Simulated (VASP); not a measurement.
Given:

```
CELL_PARAMETERS angstrom
      2.96969     0.00000     0.00000
      0.00000     4.84948     0.00000
      0.00000     0.00000    24.53774
ATOMIC_POSITIONS crystal
  Li 0.50000 0.50000 0.32884
  Li 0.83333 0.00000 0.38590
  Li 0.16667 0.50000 0.44295
  Li 0.50000 0.00000 0.50000
  Li 0.83333 0.50000 0.55705
  Li 0.16667 0.00000 0.61410
  Li 0.50000 0.50000 0.67116
```

Method: PBE GGA, VASP's PBE PAW potentials (set 64) (plane waves; VASP 6.6.1). Settings: PREC = Normal, EDIFF = 1E-5, 450 eV cut-off, 9×6×1 Γ-centred mesh, first-order Methfessel-Paxton smearing of 0.10 eV, potentials Li_sv.

Task: The ions are relaxed. Predict the relaxed structure.

Result: 
```
CELL_PARAMETERS angstrom
      2.96969     0.00000     0.00000
      0.00000     4.84948     0.00000
      0.00000     0.00000    24.53774
ATOMIC_POSITIONS crystal
  Li 0.45335 0.50000 0.33126
  Li 0.89289 0.00000 0.38361
  Li 0.16080 0.50000 0.44168
  Li 0.50000 0.00000 0.50000
  Li 0.83920 0.50000 0.55832
  Li 0.10711 0.00000 0.61639
  Li 0.54665 0.50000 0.66874
```

Task: How much energy does the relaxation gain?

Result: The energy (σ→0) changes by -3.2 meV/atom, in 9 ionic steps.

The cell is a thin slab with vacuum, built from Li (bcc): (211) face.
